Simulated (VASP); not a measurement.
Calculation: PBE GGA, VASP's PBE PAW potentials (set 64) (plane waves; VASP 6.6.1).

A VASP calculation is set up with these files.

KPOINTS:
```
Automatic mesh
0
G
  11 11 3
```

POSCAR:
```
C
1
    1.2491160000    -2.1366670000     0.0000000000
    1.2491160000     2.1366670000     0.0000000000
    0.0000000000     0.0000000000     6.8797190000
C
4
Direct
  0.0000000000   0.0000000000   0.2500000000
  0.0000000000   0.0000000000   0.7500000000
  0.3333330000   0.6666670000   0.2500000000
  0.6969810000   0.3636470000   0.7500000000
```

INCAR:
```
! general
SYSTEM  =  C
PREC    =  Accurate
ENCUT   =  520
LREAL   =  .FALSE.
LASPH   =  .TRUE.   ! aspherical one-centre terms

! electronic loop
EDIFF   =  1E-6   ! SCF stop (eV)
NELM    =  100   ! most electronic steps
ALGO    =  Normal   ! blocked Davidson

! smearing
ISMEAR  =  1   ! Methfessel-Paxton
SIGMA   =  0.1

! functional
GGA     =  PE   ! PBE

! ions
ISIF    =  2

! output
LWAVE   =  .FALSE.
LCHARG  =  .FALSE.
```

POTCAR, in this order: C (PBE.64 set). Program: vasp_std.

### Question
What does the run give for the energy per atom (σ→0), pressure, largest force?

### Answer

The energy per atom (σ→0) comes out as -9.175 eV/atom and the pressure comes out as -2.80 GPa. The largest force comes out as 3.844 eV/Å.

File OSZICAR:
```
...
DAV:   6    -0.372417979542E+02    0.17185E+01   -0.17044E+00  3360   0.908E+00    0.512E+00
DAV:   7    -0.366941244767E+02    0.54767E+00   -0.19086E+00  3472   0.968E+00    0.136E+00
DAV:   8    -0.367009666429E+02   -0.68422E-02   -0.53910E-02  3432   0.166E+00    0.991E-02
DAV:   9    -0.367009295737E+02    0.37069E-04   -0.11947E-03  3704   0.288E-01    0.586E-02
DAV:  10    -0.367011302323E+02   -0.20066E-03   -0.22709E-04  3572   0.133E-01    0.300E-02
DAV:  11    -0.367011365510E+02   -0.63187E-05   -0.91101E-06  3720   0.271E-02    0.328E-03
DAV:  12    -0.367011370757E+02   -0.52471E-06   -0.61814E-07  2576   0.767E-03
   1 F= -.36701137E+02 E0= -.36701174E+02  d E =0.110671E-03
```

The compound is C in a distorted graphite structure: the fourth atom is moved off its ideal site within the layer, which causes the large force, and the cell is slightly off hexagonal. The cell was not relaxed at this level. The run is one of a series of settings (KPOINTS 11×11×3 Γ-centred mesh against the base run), some of them coarse on purpose.
